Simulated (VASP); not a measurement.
Computed with LDA (Ceperley-Alder, Perdew-Zunger), VASP's LDA PAW potentials (set 64) (plane waves; VASP).

VASP input:

**KPOINTS**
```
Automatic mesh
0
Gamma
9 9 9
0 0 0
```

### POSCAR
```
NiO
1
    3.9976104991     1.9857185886     1.9857185886
    1.9857185886     3.9976104991     1.9857185886
    1.9857185886     1.9857185886     3.9976104991
Ni O
2 2
Direct
  0.0000000000   0.0000000000   0.0000000000
  0.5000000000   0.5000000000   0.5000000000
  0.2500000000   0.2500000000   0.2500000000
  0.7500000000   0.7500000000   0.7500000000
```

**INCAR**
```
SYSTEM = NiO
PREC = Accurate; ENCUT = 620; LREAL = .False.
LASPH = .True.
EDIFF = 1E-6; NELM = 100; ALGO = Normal
LMAXMIX = 4
ISMEAR = 0; SIGMA = 0.05
MAGMOM = 1.1 -1.1 2*0.0
ISPIN = 2
IBRION = 2; NSW = 40; ISIF = 3
EDIFFG = -0.02; PSTRESS = 200
LWAVE = .False.; LCHARG = .False.; LORBIT = 10
```

POTCAR, in this order: Ni O (LDA.64 set). Program: vasp_std.

Energy and stress use the plane-wave basis of the starting cell.

Question: Predict the energy per atom (σ→0), cell moment, volume per atom.

Answer: 
```json
{
 "energy per atom (σ→0)": "-6.727 eV/atom",
 "cell_moment": "0.00 μB",
 "volume_per_atom": "7.82 Å³/atom"
}
```

**OSZICAR**
```
...
DAV:   4    -0.269116685180E+02    0.13174E-01   -0.41071E-02  9496   0.343E+00    0.694E-01
DAV:   5    -0.269078019721E+02    0.38665E-02   -0.72035E-03 11752   0.154E+00    0.374E-01
DAV:   6    -0.269066759678E+02    0.11260E-02   -0.31799E-03  7512   0.852E-01    0.953E-02
DAV:   7    -0.269066275815E+02    0.48386E-04   -0.47845E-04  9152   0.196E-01    0.431E-02
DAV:   8    -0.269066280389E+02   -0.45743E-06   -0.29067E-05  8672   0.111E-01    0.232E-02
DAV:   9    -0.269066271763E+02    0.86258E-06   -0.14899E-05  7792   0.354E-02    0.555E-03
DAV:  10    -0.269066271946E+02   -0.18293E-07   -0.22391E-06  4808   0.241E-02
   3 F= -.23002115E+02 E0= -.23002115E+02  d E =-.316928E-01  mag=     0.0000
```

The compound is NiO in the rock salt, AFM-II order structure. This run relaxes it under an external pressure of 20 GPa. F and E0 in the last line of OSZICAR include the pressure–volume term, so they are enthalpies; the energy per atom above leaves it out. Symmetry was kept, so distortions that lower it aren't found.
